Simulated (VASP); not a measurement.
The input files of a VASP run:

KPOINTS:
```
kpoints
0
gamma
  10 10 10
```

**INCAR**
```
SYSTEM  =  NaH
PREC  =  Accurate; ENCUT  =  480; LREAL  =  .FALSE.
LASPH  =  .TRUE.
EDIFF  =  1E-7; NELM  =  100; ALGO  =  Normal
ISMEAR  =  0; SIGMA  =  0.05
GGA  =  PE
ISIF  =  2
LWAVE  =  .FALSE.; LCHARG  =  .FALSE.
```

File POSCAR:
```
NaH
1.0
  0.0000000000   2.4027853957   2.4027853957
  2.4027853957   0.0000000000   2.4027853957
  2.4027853957   2.4027853957   0.0000000000
Na H
1 1
Direct
  0.9583816348  -0.0416183652   1.0416183652
  0.5000000000   0.5000000000   0.5000000000
```

POTCAR, in this order: Na_pv H (PBE.64 set). Program: vasp_std.

Translate this PBE calculation to Quantum ESPRESSO's pw.x.

One equivalent input (not run):
```
&CONTROL
  calculation = 'scf'
  pseudo_dir = './pseudo'
  outdir = './out'
  tprnfor = .true.
  tstress = .true.
/
&SYSTEM
  ibrav = 0
  nat = 2
  ntyp = 2
  ecutwfc = 88
  occupations = 'smearing'
  smearing = 'gaussian'
  degauss = 0.003675
  input_dft = 'pbe'
/
&ELECTRONS
  conv_thr = 7.3e-09
  electron_maxstep = 100
/
ATOMIC_SPECIES
  Na 22.990 Na.upf
  H 1.008 H.upf
CELL_PARAMETERS angstrom
     0.0000000    2.4027854    2.4027854
     2.4027854    0.0000000    2.4027854
     2.4027854    2.4027854    0.0000000
ATOMIC_POSITIONS crystal
  Na   0.9583816 -0.0416184  1.0416184
  H    0.5000000  0.5000000  0.5000000
K_POINTS automatic
  10 10 10 0 0 0
```
Limits of the translation: the potentials are each code's own (VASP's PAW set, PseudoDojo norm-conserving files in pw.x), so ENCUT and ecutwfc are chosen apart and not converted; conv_thr bounds pw.x's estimated SCF error, while EDIFF bounds the energy change between steps.

The compound is NaH in the rock salt structure. This cell was strained or had an atom moved on purpose.
